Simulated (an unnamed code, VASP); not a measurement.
# BiTeBr: VASP beside the unnamed code, part 2 of 2

One calculation is typed for both programs; each brings its own data sets. How far apart do they land? The cell is taken from a series of runs on this material, whose earlier steps may have relaxed, scaled, displaced or heated it; both programs get it as it stands.

VASP 6.6.1 and the unnamed code.

So far. Step 2 (VASP: single point, HSE06): The k-mesh is coarse for exact exchange; levels may shift by about 0.1 eV on a finer one.

## 3. The unnamed code: single point, HSE06

Level of this step: the unnamed code beside VASP: Kohn-Sham DFT, plane waves, HSE06 (unnamed code).

The unnamed code runs on its default PAW (the set named soft_2) files.

The same cell, functional and mesh now go to the unnamed code, which takes its cutoff from its data sets.

The input, input.yaml:

```yaml
crystal:
  lattice:
    - [4.2283714997, 0.0, 0.0]
    - [-2.1141857498, 3.6618771354, 0.0]
    - [0.0, 0.0, 30.9]
  atoms:
    - { symbol: Bi, position: [0.3333333333, 0.6666666667, 0.5025204869] }
    - { symbol: Te, position: [0.6666666667, 0.3333333333, 0.5623106309] }
    - { symbol: Br, position: [0.6666666667, 0.3333333333, 0.4376893691] }
  periodic: [true, true, false]
kpoints:
  mp_grid: { grid: [3, 3, 1] }
  band_path:
    path: [[0.0, 0.0, 0.0], [0.5, 0.0, 0.0], [0.3333333333, 0.3333333333, 0.0]]
    npoints: 1
hamiltonian:
  xc: hse06
scf:
  occupations: { method: fixed }
  n_extra_bands: 5
  convergence: { dr2_threshold: 1.0e-10 }
output:
  eigenvalues: true
```

Started as:

```bash
$ dft run input.yaml --threads 8 --pin off --max-ram 13824MiB --backend cpu --events-out ev --progress --plain --runs-dir out
```

Numbers of over 12 decimals in the logs are rounded to 6 here.

What it wrote:

```text
scf.n_extra_bands = 5 over 19 filled bands (N_el = 38.0): the run solves 24 bands
Engine: dft, aarch64-unknown-linux-gnu
Pseudopotentials: kind: paw
Pseudopotential: Bi, paw, valence charge 15, recommended cutoff 420 eV (normal), Bi.paw
Pseudopotential: Te, paw, valence charge 16, recommended cutoff 420 eV (normal), Te.paw
Pseudopotential: Br, paw, valence charge 7, recommended cutoff 420 eV (normal), Br.paw
Functional definition: HSE06
  parameter a = 0.25
  parameter omega = 0.11/bohr
  exchange = pbe_x - a*pbe_x_sr(omega) + a*exact_x_sr(omega)
  correlation = pbe_c
davidson cushion auto → on  (no smearing: the cushion is to keep the highest requested band from converging to the state above it; pin scf.eigensolver.cushion to override)
Crystal: 3 atoms, lattice volume = 478.449 Å³
Basis set: ecut = 420 eV, 9301 PW (Γ)
Bands: 24, of which v1, the nominal top of the filled ones, is band 19 counted from 1 (18 counted from 0)
Symmetry: 6 space group operations
Space group: P3m1 (ITA 156), of the structure as read, at distance tolerance 7.8e-5 Å
k-points: 3 of 9 (time reversal used)
Non-local potential: Bi, projectors of the file, l = 0: 2, l = 1: 2, l = 2: 2, l = 3: 2
Non-local potential: Te, projectors of the file, l = 0: 2, l = 1: 2, l = 2: 2, l = 3: 2
Non-local potential: Br, projectors of the file, l = 0: 2, l = 1: 2, l = 2: 2
PAW form: soft (Blöchl's): semilocal exchange-correlation on the pseudo side does not see the compensation charge
PAW frozen core: Bi, regenerated for the run's functional, and the local potential with it (the file was generated under x = pbe(κ = 0.804, μ = 0.219515), c = pbe(β = 0.066725))
PAW frozen core: Te, regenerated for the run's functional, and the local potential with it (the file was generated under x = pbe(κ = 0.804, μ = 0.219515), c = pbe(β = 0.066725))
PAW frozen core: Br, regenerated for the run's functional, and the local potential with it (the file was generated under x = pbe(κ = 0.804, μ = 0.219515), c = pbe(β = 0.066725))
PAW one-centre angular grid: Bi, 590 points (default); XC on 64 Gauss nodes
PAW one-centre angular grid: Te, 590 points (default); XC on 64 Gauss nodes
PAW one-centre angular grid: Br, 110 points (default); XC on 64 Gauss nodes
Initial density: superposition of atomic densities (neutral atoms: chi_scale 0, normalization atom), corrected by the library's trained network
Initial wavefunctions: pseudopotential atomic-orbital guess
Functional: x = pbe(κ = 0.804, μ = 0.219515), c = pbe(β = 0.066725), warm-up for x = pbe(κ = 0.804, μ = 0.219515) + 0.25 (exact − pbe) at short range (hse, ω = 0.207870 Å⁻¹), c = pbe(β = 0.066725); HSE06 as pw.x's `hse` composes it (authors' and Libxc's form: `xc: wpbeh`)
SCF iter   1: F=—  HF=-22160.771368 eV  |F-HF|=—  |Δ(HF+E_count)|=         —  Δρ=2.13e-3  dr2=2.37e-1  ethr=1.77e-3  ⟨swp⟩=19.0  Hψ=384  notcnv=0
preconditioner: auto → none  [insulator: Δε(μ)=1.871 eV  Ē_g=8.987 eV  n_scr=46 (ndim 8)  ℏωp=7.2 eV  f_vac=0.751]
SCF iter   2: F=—  HF=-22161.194955 eV  |F-HF|=—  |Δ(HF+E_count)|=   4.24e-1  Δρ=8.34e-3  dr2=5.49e0  ethr=6.25e-4  ⟨swp⟩=5.3  Hψ=219  notcnv=0  defer=6  recentre
SCF iter   3: F=—  HF=-22160.753611 eV  |F-HF|=—  |Δ(HF+E_count)|=   4.41e-1  Δρ=8.88e-4  dr2=3.27e-2  ethr=6.25e-4  ⟨swp⟩=5.3  Hψ=208  notcnv=0
iter 4 solved again at ethr=2.84e-6 eV; its pass at ethr=8.61e-5 eV (dr2=1.08e-3 eV) is discarded
SCF iter   4: F=—  HF=-22160.752405 eV  |F-HF|=—  |Δ(HF+E_count)|=   1.21e-3  Δρ=4.36e-4  dr2=1.06e-3  ethr=2.84e-6  ⟨swp⟩=4.3  Hψ=391  notcnv=0  defer=2
SCF iter   5: F=-22160.753763 eV  HF=-22160.753445 eV  |F-HF|=3.18e-4  |Δ(HF+E_count)|=   1.04e-3  Δρ=1.92e-4  dr2=2.54e-4  ethr=2.80e-6  ⟨swp⟩=4.7  Hψ=201  notcnv=0  defer=6
SCF 1 stopped early in 5 iterations: F = -22160.753763 eV  dr2 = 2.54e-4
  greatest PAW one-centre occupation: 0.998 electrons in one spin orbital (limit 2), on the Te atom at site 1 (counted from 0), in its partial waves of l = 2
Initial density: handed on by an earlier stage of this run
Initial wavefunctions: those handed on with the density
Functional: x = pbe(κ = 0.804, μ = 0.219515) + 0.25 (exact − pbe) at short range (hse, ω = 0.207870 Å⁻¹), c = pbe(β = 0.066725); HSE06 as pw.x's `hse` composes it (authors' and Libxc's form: `xc: wpbeh`)
Exchange kernel: α = 0.2500, screened, ω = 0.2079 Å⁻¹, Wigner–Seitz truncation, v(0) = 1002.0424 eV·Å³, q-mesh 3×3×1, nearest image of the exchange supercell L = 12.69 Å, pair-density grid 20×20×135, without the augmentation charges, whose exchange is taken in its separable form by FFT convolution over the k-point mesh (sized by the pseudopotential files, 25×25×216 at the most)
Frozen-core exchange: fock
SCF iter   1: F=—  HF=-22170.691974 eV  |F-HF|=—  |Δ(HF+E_count)|=         —  Δρ=2.24e-3  dr2=5.50e-2  ethr=6.68e-6  ⟨swp⟩=14.3  Hψ=387  notcnv=0
preconditioner: auto → none  [insulator: Δε(μ)=2.427 eV  Ē_g=9.064 eV  n_scr=46 (ndim 8)  ℏωp=6.8 eV  f_vac=0.750]
SCF iter   2: F=—  HF=-22170.679449 eV  |F-HF|=—  |Δ(HF+E_count)|=   1.25e-2  Δρ=9.23e-4  dr2=6.29e-3  ethr=6.68e-6  ⟨swp⟩=5.7  Hψ=250  notcnv=0
SCF iter   3: F=—  HF=-22170.686920 eV  |F-HF|=—  |Δ(HF+E_count)|=   7.47e-3  Δρ=4.09e-4  dr2=1.87e-3  ethr=6.68e-6  ⟨swp⟩=5.3  Hψ=236  notcnv=0  defer=4
SCF iter   4: F=—  HF=-22170.686583 eV  |F-HF|=—  |Δ(HF+E_count)|=   3.37e-4  Δρ=6.86e-5  dr2=1.58e-4  ethr=4.56e-6  ⟨swp⟩=4.3  Hψ=194  notcnv=0  defer=4
[...]
SCF 2 stopped early in 7 iterations: F = -22170.686726 eV  dr2 = 2.27e-6
hybrid outer 1: dexx = +8.638e-3 eV, tail = 6.63e-5 eV
Exchange kernel: α = 0.2500, screened, ω = 0.2079 Å⁻¹, Wigner–Seitz truncation, v(0) = 1002.0424 eV·Å³, q-mesh 3×3×1, nearest image of the exchange supercell L = 12.69 Å, pair-density grid 20×20×135, without the augmentation charges, whose exchange is taken in its separable form by FFT convolution over the k-point mesh (sized by the pseudopotential files, 25×25×216 at the most)
Frozen-core exchange: fock
SCF iter   1: F=—  HF=-22170.686801 eV  |F-HF|=—  |Δ(HF+E_count)|=         —  Δρ=1.57e-5  dr2=2.03e-6  ethr=8.73e-7  ⟨swp⟩=3.0  Hψ=162  notcnv=0
preconditioner: auto → none  [insulator: Δε(μ)=2.454 eV  Ē_g=9.028 eV  n_scr=46 (ndim 8)  ℏωp=6.8 eV  f_vac=0.751]
SCF iter   2: F=—  HF=-22170.686801 eV  |F-HF|=—  |Δ(HF+E_count)|=   3.16e-7  Δρ=8.76e-6  dr2=4.80e-7  ethr=5.11e-9  ⟨swp⟩=6.0  Hψ=270  notcnv=0  defer=1
SCF iter   3: F=—  HF=-22170.686801 eV  |F-HF|=—  |Δ(HF+E_count)|=   1.74e-8  Δρ=2.69e-6  dr2=1.22e-7  ethr=1.03e-9  ⟨swp⟩=4.0  Hψ=213  notcnv=0  defer=6
SCF iter   4: F=—  HF=-22170.686802 eV  |F-HF|=—  |Δ(HF+E_count)|=   3.56e-7  Δρ=2.17e-6  dr2=1.11e-7  ethr=1.06e-10  ⟨swp⟩=5.7  Hψ=276  notcnv=0  defer=4
SCF iter   5: F=—  HF=-22170.686802 eV  |F-HF|=—  |Δ(HF+E_count)|=   1.01e-8  Δρ=7.35e-7  dr2=1.19e-8  ethr=1.06e-10  ⟨swp⟩=4.3  Hψ=180  notcnv=0  defer=2
iter 6 solved again at ethr=2.23e-12 eV; its pass at ethr=2.91e-11 eV (dr2=8.47e-10 eV) is discarded
SCF iter   6: F=—  HF=-22170.686802 eV  |F-HF|=—  |Δ(HF+E_count)|=   4.94e-9  Δρ=2.59e-7  dr2=1.09e-9  ethr=2.23e-12  ⟨swp⟩=4.7  Hψ=382  notcnv=0  defer=4
SCF iter   7: F=—  HF=-22170.686802 eV  |F-HF|=—  |Δ(HF+E_count)|=  1.67e-10  Δρ=6.04e-8  dr2=1.31e-10  ethr=2.17e-12  ⟨swp⟩=4.7  Hψ=195  notcnv=0  defer=1
SCF iter   8: F=—  HF=-22170.686802 eV  |F-HF|=—  |Δ(HF+E_count)|=  4.77e-10  Δρ=1.10e-7  dr2=4.88e-10  ethr=1.00e-12  ⟨swp⟩=9.7  Hψ=219  notcnv=0
SCF iter   9: F=-22170.686802 eV  HF=-22170.686802 eV  |F-HF|=1.09e-11  |Δ(HF+E_count)|=  7.64e-11  Δρ=1.49e-8  dr2=5.56e-12  ethr=1.00e-12  ⟨swp⟩=3.0  Hψ=167  notcnv=0
SCF 3 converged in 9 iterations: F = -22170.686802 eV  dr2 = 5.56e-12
hybrid outer 2: dexx = +4.704e-7 eV, tail = 1.06e-8 eV, Δε = 3.58e-3 eV (about 7.82e-5 eV left of the loop's levels)
NSCF: frozen V_eff on 3 k-points
hybrid SCF converged: 2 outer / 16 inner (+5 warm-up), last move |dexx| = 4.70e-7 eV, tail = 1.06e-8 eV
Stability not checked: this state was not tested for a lower state beside it, because the functional holds exact exchange (a hybrid, or Hartree-Fock), whose exchange loop this test does not read (fock_operator; see scf.lower_state_search)
Free energy (F): -22170.686802 eV
Frozen-core exchange: fock
Harris-Foulkes:  -22170.686802 eV  (|F-HF|=1.09e-11)
Internal energy: -22170.686802 eV  (E = F + TS)
E sigma→0 (E₀):  -22170.686802 eV
Fermi energy:    -6.770159 eV
--- Per-component energies (eV) ---
  E_band       = -976.035074
  E_kinetic    = 610.926235
  E_local      = -53802.259974  (includes V_loc(G=0)·N_el)
  E_nonlocal   = 321.373956
  E_hartree    = 26495.908114
  E_xc         = -429.109894
  E_vxc        = -280.799708  (∫ρ·V_xc dr)
  E_exx        = -92.909629  (= α·E_x^exact, valence–valence)
  E_paw        = -17599.562911  (= ΣΔE_a)
  E_vpaw       = -631.272159  (= ΣTr[D̂ρ^β])
  E_aug_tail   = -0.000633  (compensation charges beyond the density's cutoff)
  E_ewald      = 22325.340409
  E_core_change = -0.392475  (= ΣΔE_core)
  E_smearing   = -0.000000  (= −TS)
  E_closure    = -0.000000  (closes the sum)
  Σ components = -22170.686802   (vs F -22170.686802, Δ=0.00e0)
--- Band table (eV) ---
  k-point 0: bands = [... 15 lower, -8.1874, -7.4017, -6.7702, -6.7702, -3.8119, -3.6535, -3.6535, -1.0195, ... 1 higher]
  k-point 1: bands = [... 15 lower, -8.8727, -7.8913, -7.4682, -7.3579, -4.1580, -2.9089, -2.8347, -0.1661, ... 1 higher]
  k-point 2: bands = [... 15 lower, -9.9366, -8.6977, -7.4459, -7.3542, -4.3167, -2.2464, -2.1847, 1.3591, ... 1 higher]
  the weakly bound empty levels are not read free of the cell's end (exact_exchange)
```

It took 20 s on 8 threads of Arm Neoverse V2, shared host; peak memory 1.4 GiB.

## 4. Differences

Known differences besides the potentials themselves: exact exchange at q = 0 is treated differently, which shows on coarse meshes; VASP keeps PBE cores, the unnamed code makes them for the functional; fixed occupations in the unnamed code, narrow Gaussian smearing in VASP; the unnamed code cuts the interaction across the vacuum, VASP repeats the sheet with a dipole correction (LDIPOL); the data sets hold 38 valence electrons in the unnamed code (on its default PAW (the set named soft_2) files) and 28 in VASP; the cutoff is 420 eV in the unnamed code and 400 eV in VASP; VASP takes a coarser grid for exact exchange (PRECFOCK = Fast). Total energies have different zeros and are not compared.

The two programs side by side:

| quantity | unnamed code | VASP | difference |
| --- | --- | --- | --- |
| gap on the k mesh (eV) | 2.453 | 2.470 | -0.016 |

A gap on the mesh is an upper bound, since the band edges may lie between its points; neither run holds spin-orbit coupling, which can move the band edges of a compound of Bi. Where the cell holds vacuum, a pressure given here is an average over it and none of the material.

## 5. Summary of results

| Property | Result |
| --- | --- |
| difference in gap on the k mesh (single point, HSE06) | -0.016 eV |

In words: The difference in gap on the k mesh is -0.016 eV (single point, HSE06), within the 0.08 eV picked in this series as the mark of a large difference. The data sets hold unlike numbers of valence electrons (38 in the unnamed code and 28 in VASP), so part of the differences may come from the potentials. Such differences can come from data sets, numerical settings and the points named under the comparisons, not from the functional's error against experiment.

[Lines on the potential files, build, host, timing and source positions are cut from VASP's logs without a mark.]

[Logs are printed without paths, hosts, clocks, repeated set-up lines and the standing remarks that a program may print on its own settings, such as how far it seeks lower states.]

[Hosts, paths, dates, database ids (printed as entryN), source tags and the programs' standing remarks are cut or masked in the printed files.]

[VASP runs that did not converge can be left out without a line of their own.]
